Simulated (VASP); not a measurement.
A VASP calculation is set up with these files.

POSCAR:
```
Sn
1
    3.2445000000     0.0000000000     3.2445000000
    0.0000000000     3.2445000000     3.2445000000
    3.2445000000     3.2445000000     0.0000000000
Sn
2
Direct
  0.0000000000   0.0000000000   0.0000000000
  0.2500000000   0.2500000000   0.2500000000
```

File KPOINTS:
```
Automatic mesh
0
Gamma
5 5 5
0 0 0
```

### INCAR
```
SYSTEM = Sn
PREC = Accurate
ENCUT = 400
EDIFF = 1E-6
NELM = 100
ALGO = Normal
LREAL = .FALSE.
LASPH = .TRUE.
ISMEAR = 0
SIGMA = 0.05
GGA = PE
LMAXMIX = 4
LWAVE = .FALSE.
LCHARG = .FALSE.
ISIF = 2
```

POTCAR, in this order: Sn_d (PBE.64 set). Program: vasp_std.

The run wrote:

File standard output:
```
 -----------------------------------------------------------------------------
|                                                                             |
|     EEEEEEE  RRRRRR   RRRRRR   OOOOOOO  RRRRRR      ###     ###     ###     |
|     E        R     R  R     R  O     O  R     R     ###     ###     ###     |
|     E        R     R  R     R  O     O  R     R     ###     ###     ###     |
|     EEEEE    RRRRRR   RRRRRR   O     O  RRRRRR       #       #       #      |
|     E        R   R    R   R    O     O  R   R                               |
|     E        R    R   R    R   O     O  R    R      ###     ###     ###     |
|     EEEEEEE  R     R  R     R  OOOOOOO  R     R     ###     ###     ###     |
|                                                                             |
|     ERROR: the triple product of the basis vectors is negative exchange     |
|     two basis vectors                                                       |
|                                                                             |
|       ---->  I REFUSE TO CONTINUE WITH THIS SICK JOB ... BYE!!! <----       |
|                                                                             |
 -----------------------------------------------------------------------------
```

Problem. Read input and log: which fault does this run have?
A) MAGMOM holds more values than there are atoms
B) POTIM is too large for the ionic optimiser
C) the lattice vectors form a left-handed set
D) LSORBIT needs the non-collinear program vasp_ncl

Solution. C, the lattice vectors form a left-handed set. VASP stops with an error: ERROR: the triple product of the basis vectors is negative exchange two basis vectors ----> I REFUSE TO CONTINUE WITH THIS SICK JOB ... BYE!!! <----

To mend it, correct POSCAR.
### POSCAR
```
Sn
1
    0.0000000000     3.2445000000     3.2445000000
    3.2445000000     0.0000000000     3.2445000000
    3.2445000000     3.2445000000     0.0000000000
Sn
2
Direct
  0.0000000000   0.0000000000   0.0000000000
  0.2500000000   0.2500000000   0.2500000000
```
The mended run (PBE GGA, plane waves, VASP's PBE PAW potentials (set 64)) converges, and its OSZICAR ends with
```
   1 F= -.75633700E+01 E0= -.75625884E+01  d E =-.156318E-02
```

The compound is Sn in the diamond structure, grey tin, stable below 13 °C. The cell was not relaxed at this level.
